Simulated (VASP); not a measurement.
Level of theory: HSE06 screened hybrid, VASP's PBE PAW potentials (set 64) (plane waves; VASP).

Input for VASP

INCAR:
```
! general
SYSTEM  =ZrS2
PREC    =Accurate
ENCUT   =300   ! plane-wave cut-off (eV)
LREAL   =.False.
LASPH   =.True.
ISYM    =3

! electronic loop
EDIFF   =1E-6   ! SCF stop (eV)
NELM    =100
ALGO    =Normal   ! blocked Davidson
LMAXMIX =4

! smearing
ISMEAR  =-1
SIGMA   =0.1

! functional
GGA     =PE
LHFCALC =.True.
AEXX    =0.25
HFSCREEN=0.2
PRECFOCK=Fast

! ions
ISIF    =2   ! forces and stress, cell fixed

! output
LWAVE   =.False.
LCHARG  =.False.
```

KPOINTS:
```
K-points
0
Gamma
6 6 1
0 0 0
```

### POSCAR
```
ZrS2
16.9473320
  0.2113093082   0.0000000000   0.0000000000
 -0.1056546836   0.1829992473   0.0000000000
  0.0000000000   0.0000000000   1.0000000000
Zr S
1 2
Cartesian
  0.0000000000   0.0000000000   0.5000000000
 -0.0000001253   0.1219995592   0.5869560000
  0.1056547499   0.0609996881   0.4130440000
```

POTCAR, in this order: Zr_sv S (PBE.64 set). Program: vasp_std.

Output

OSZICAR:
```
       N       E                     dE             d eps       ncg     rms          rms(c)
DAV:   1    -0.880212242596E+03   -0.88021E+03   -0.93287E+03   288   0.803E+02
DAV:   2    -0.103315395314E+04   -0.15294E+03   -0.14986E+03   304   0.230E+02
DAV:   3    -0.104807944530E+04   -0.14925E+02   -0.14891E+02   416   0.663E+01
DAV:   4    -0.104845771384E+04   -0.37827E+00   -0.37821E+00   296   0.104E+01
DAV:   5    -0.281883334937E+02    0.10203E+04   -0.52409E+00   288   0.212E+01    0.192E+01
DAV:   6    -0.253563672422E+02    0.28320E+01   -0.73719E+00   232   0.173E+01    0.112E+01
DAV:   7    -0.254805945449E+02   -0.12423E+00   -0.23889E+00   312   0.778E+00    0.719E+00
DAV:   8    -0.254737659474E+02    0.68286E-02   -0.18236E-01   304   0.261E+00    0.375E+00
DAV:   9    -0.254592448299E+02    0.14521E-01   -0.95028E-02   288   0.168E+00    0.176E+00
DAV:  10    -0.254595597562E+02   -0.31493E-03   -0.10352E-02   304   0.612E-01    0.100E+00
DAV:  11    -0.254575835949E+02    0.19762E-02   -0.12712E-03   360   0.280E-01    0.580E-01
DAV:  12    -0.254567526813E+02    0.83091E-03   -0.89977E-04   296   0.189E-01    0.293E-01
DAV:  13    -0.254562048617E+02    0.54782E-03   -0.15783E-04   344   0.863E-02    0.147E-01
DAV:  14    -0.254558248307E+02    0.38003E-03   -0.10997E-04   288   0.594E-02    0.779E-02
DAV:  15    -0.254555761705E+02    0.24866E-03   -0.55691E-05   296   0.378E-02    0.478E-02
DAV:  16    -0.254554089423E+02    0.16723E-03   -0.26492E-05   304   0.250E-02    0.342E-02
DAV:  17    -0.254552949902E+02    0.11395E-03   -0.16514E-05   296   0.178E-02    0.266E-02
DAV:  18    -0.254552178010E+02    0.77189E-04   -0.11628E-05   304   0.138E-02    0.221E-02
DAV:  19    -0.254551677053E+02    0.50096E-04   -0.85727E-06   312   0.113E-02    0.191E-02
DAV:  20    -0.254551382749E+02    0.29430E-04   -0.63690E-06   312   0.951E-03    0.169E-02
DAV:  21    -0.254551246740E+02    0.13601E-04   -0.48088E-06   296   0.815E-03    0.151E-02
DAV:  22    -0.254551232126E+02    0.14614E-05   -0.37455E-06   296   0.710E-03    0.137E-02
DAV:  23    -0.254551312186E+02   -0.80060E-05   -0.29445E-06   280   0.625E-03    0.126E-02
DAV:  24    -0.254551463590E+02   -0.15140E-04   -0.24601E-06   280   0.564E-03    0.116E-02
DAV:  25    -0.254551669260E+02   -0.20567E-04   -0.19711E-06   256   0.509E-03    0.108E-02
DAV:  26    -0.254551913113E+02   -0.24385E-04   -0.16972E-06   256   0.469E-03    0.101E-02
DAV:  27    -0.254552182722E+02   -0.26961E-04   -0.14034E-06   256   0.429E-03    0.948E-03
DAV:  28    -0.254552471415E+02   -0.28869E-04   -0.12142E-06   256   0.398E-03    0.890E-03
DAV:  29    -0.254552773720E+02   -0.30230E-04   -0.10609E-06   256   0.372E-03    0.838E-03
DAV:  30    -0.254553080328E+02   -0.30661E-04   -0.90686E-07   240   0.348E-03    0.788E-03
DAV:  31    -0.254553382969E+02   -0.30264E-04   -0.79283E-07   248   0.338E-03    0.744E-03
DAV:  32    -0.254553680360E+02   -0.29739E-04   -0.67829E-07   240   0.308E-03    0.702E-03
DAV:  33    -0.254553970177E+02   -0.28982E-04   -0.58679E-07   240   0.272E-03    0.662E-03
DAV:  34    -0.254554251044E+02   -0.28087E-04   -0.51461E-07   232   0.250E-03    0.625E-03
DAV:  35    -0.254554522342E+02   -0.27130E-04   -0.44653E-07   224   0.234E-03    0.590E-03
DAV:  36    -0.254554783217E+02   -0.26087E-04   -0.42262E-07   224   0.222E-03    0.559E-03
DAV:  37    -0.254555033983E+02   -0.25077E-04   -0.35098E-07   216   0.208E-03    0.526E-03
DAV:  38    -0.254555273478E+02   -0.23949E-04   -0.32682E-07   216   0.195E-03    0.499E-03
DAV:  39    -0.254555501803E+02   -0.22833E-04   -0.27356E-07   216   0.183E-03    0.470E-03
DAV:  40    -0.254555718103E+02   -0.21630E-04   -0.25753E-07   224   0.172E-03    0.445E-03
DAV:  41    -0.254555922835E+02   -0.20473E-04   -0.21169E-07   200   0.161E-03    0.420E-03
DAV:  42    -0.254556115378E+02   -0.19254E-04   -0.20621E-07   224   0.152E-03    0.398E-03
DAV:  43    -0.254556296446E+02   -0.18107E-04   -0.16551E-07   176   0.143E-03    0.375E-03
DAV:  44    -0.254556466175E+02   -0.16973E-04   -0.16286E-07   192   0.136E-03    0.355E-03
DAV:  45    -0.254556625081E+02   -0.15891E-04   -0.13454E-07   176   0.128E-03    0.335E-03
DAV:  46    -0.254556773379E+02   -0.14830E-04   -0.12937E-07   208   0.122E-03    0.318E-03
DAV:  47    -0.254556911948E+02   -0.13857E-04   -0.10360E-07   176   0.114E-03    0.299E-03
DAV:  48    -0.254557041072E+02   -0.12912E-04   -0.10177E-07   184   0.108E-03    0.283E-03
DAV:  49    -0.254557161146E+02   -0.12007E-04   -0.84807E-08   176   0.101E-03    0.267E-03
DAV:  50    -0.254557272500E+02   -0.11135E-04   -0.80607E-08   192   0.965E-04    0.253E-03
DAV:  51    -0.254557375620E+02   -0.10312E-04   -0.68149E-08   176   0.908E-04    0.239E-03
DAV:  52    -0.254557470943E+02   -0.95322E-05   -0.64636E-08   184   0.863E-04    0.226E-03
DAV:  53    -0.254557559064E+02   -0.88122E-05   -0.54435E-08   160   0.818E-04    0.213E-03
DAV:  54    -0.254557640482E+02   -0.81417E-05   -0.54930E-08   184   0.784E-04    0.202E-03
DAV:  55    -0.254557715817E+02   -0.75336E-05   -0.44609E-08   152   0.740E-04    0.191E-03
DAV:  56    -0.254557785518E+02   -0.69701E-05   -0.44254E-08   160   0.708E-04    0.180E-03
DAV:  57    -0.254557850054E+02   -0.64536E-05   -0.36575E-08   152   0.672E-04    0.170E-03
DAV:  58    -0.254557909841E+02   -0.59786E-05   -0.36044E-08   184   0.639E-04    0.161E-03
DAV:  59    -0.254557965266E+02   -0.55426E-05   -0.29206E-08   152   0.599E-04    0.152E-03
DAV:  60    -0.254558016740E+02   -0.51474E-05   -0.28390E-08   160   0.570E-04    0.144E-03
DAV:  61    -0.254558064671E+02   -0.47931E-05   -0.23657E-08   152   0.538E-04    0.136E-03
DAV:  62    -0.254558109430E+02   -0.44759E-05   -0.22762E-08   160   0.530E-04    0.129E-03
DAV:  63    -0.254558151369E+02   -0.41939E-05   -0.19055E-08   144   0.500E-04    0.122E-03
DAV:  64    -0.254558190770E+02   -0.39401E-05   -0.18550E-08   176   0.464E-04    0.115E-03
DAV:  65    -0.254558227878E+02   -0.37107E-05   -0.15181E-08   144   0.433E-04    0.109E-03
DAV:  66    -0.254558262817E+02   -0.34939E-05   -0.14612E-08   160   0.412E-04    0.103E-03
DAV:  67    -0.254558295759E+02   -0.32942E-05   -0.12334E-08   144   0.389E-04    0.971E-04
DAV:  68    -0.254558326823E+02   -0.31065E-05   -0.11721E-08   160   0.370E-04    0.918E-04
DAV:  69    -0.254558356144E+02   -0.29320E-05   -0.99486E-09   144   0.350E-04    0.868E-04
DAV:  70    -0.254558383806E+02   -0.27662E-05   -0.96057E-09   176   0.334E-04    0.821E-04
DAV:  71    -0.254558409961E+02   -0.26155E-05   -0.79530E-09   144   0.313E-04    0.775E-04
DAV:  72    -0.254558434657E+02   -0.24696E-05   -0.76465E-09   160   0.303E-04    0.733E-04
DAV:  73    -0.254558458041E+02   -0.23384E-05   -0.65085E-09   144   0.286E-04    0.693E-04
DAV:  74    -0.254558480148E+02   -0.22106E-05   -0.61827E-09   152   0.270E-04    0.655E-04
DAV:  75    -0.254558501086E+02   -0.20938E-05   -0.52709E-09   144   0.255E-04    0.619E-04
DAV:  76    -0.254558520891E+02   -0.19805E-05   -0.50913E-09   168   0.244E-04    0.586E-04
DAV:  77    -0.254558539631E+02   -0.18740E-05   -0.42885E-09   144   0.238E-04    0.553E-04
DAV:  78    -0.254558557336E+02   -0.17706E-05   -0.41087E-09   152   0.228E-04    0.523E-04
DAV:  79    -0.254558574060E+02   -0.16723E-05   -0.35494E-09   144   0.209E-04    0.495E-04
DAV:  80    -0.254558589847E+02   -0.15787E-05   -0.33331E-09   152   0.198E-04    0.468E-04
DAV:  81    -0.254558604734E+02   -0.14887E-05   -0.28715E-09   144   0.188E-04    0.442E-04
DAV:  82    -0.254558618765E+02   -0.14032E-05   -0.27620E-09   160   0.180E-04    0.418E-04
DAV:  83    -0.254558631968E+02   -0.13203E-05   -0.23780E-09   144   0.169E-04    0.395E-04
DAV:  84    -0.254558644388E+02   -0.12420E-05   -0.22411E-09   144   0.161E-04    0.374E-04
DAV:  85    -0.254558656044E+02   -0.11655E-05   -0.19343E-09   144   0.153E-04    0.353E-04
DAV:  86    -0.254558666976E+02   -0.10933E-05   -0.18252E-09   144   0.161E-04    0.334E-04
DAV:  87    -0.254558677210E+02   -0.10234E-05   -0.16073E-09   144   0.151E-04    0.316E-04
DAV:  88    -0.254558686787E+02   -0.95774E-06   -0.15297E-09   160   0.137E-04
   1 F= -.25455869E+02 E0= -.25455841E+02  d E =-.560549E-04
```

### OUTCAR
```
------------------------ aborting loop because EDIFF is reached ----------------------------------------
  FORCE on cell =-STRESS in cart. coord.  units (eV):
  Direction    XX          YY          ZZ          XY          YZ          ZX
  --------------------------------------------------------------------------------------
  Total        1.9388377      1.9388381     -0.0438691     -0.0000003      0.0000000      0.0000000
  in kB       16.5036535     16.5036568     -0.3734197     -0.0000027      0.0000000      0.0000000
  external PRESSURE =      10.8779635 kB  Pullay stress =       0.0000000 kB
  volume of cell :      188.22
      direct lattice vectors                 reciprocal lattice vectors
     3.581129000  0.000000000  0.000000000     0.279241546  0.161220211  0.000000000
    -1.790565000  3.101349000  0.000000000     0.000000000  0.322440332  0.000000000
     0.000000000  0.000000000 16.947332000     0.000000000  0.000000000  0.059006338
 POSITION                                       TOTAL-FORCE (eV/Angst)
 -----------------------------------------------------------------------------------
      0.00000      0.00000      8.47367         0.000000      0.000000      0.000000
     -0.00000      2.06757      9.94734         0.000000     -0.000000      0.053165
      1.79057      1.03378      6.99999        -0.000000      0.000000     -0.053165
 -----------------------------------------------------------------------------------
    total drift:                                0.000000     -0.000000     -0.000001
  FREE ENERGIE OF THE ION-ELECTRON SYSTEM (eV)
  ---------------------------------------------------
  free  energy   TOTEN  =       -25.4558686787 eV

  energy  without entropy=      -25.4558126238  energy(sigma->0) =      -25.45584065

  exchange ACFDT corr.  =         0.00000000  see jH, gK, PRB 81, 115126
```
(Selected blocks of OUTCAR.)

At this cut-off the stress carries a Pulay error, which pulls relaxed volumes low. The cell holds a wide vacuum, so values per volume refer to the whole cell.

The cell is a sheet with vacuum, built from a generated structure.
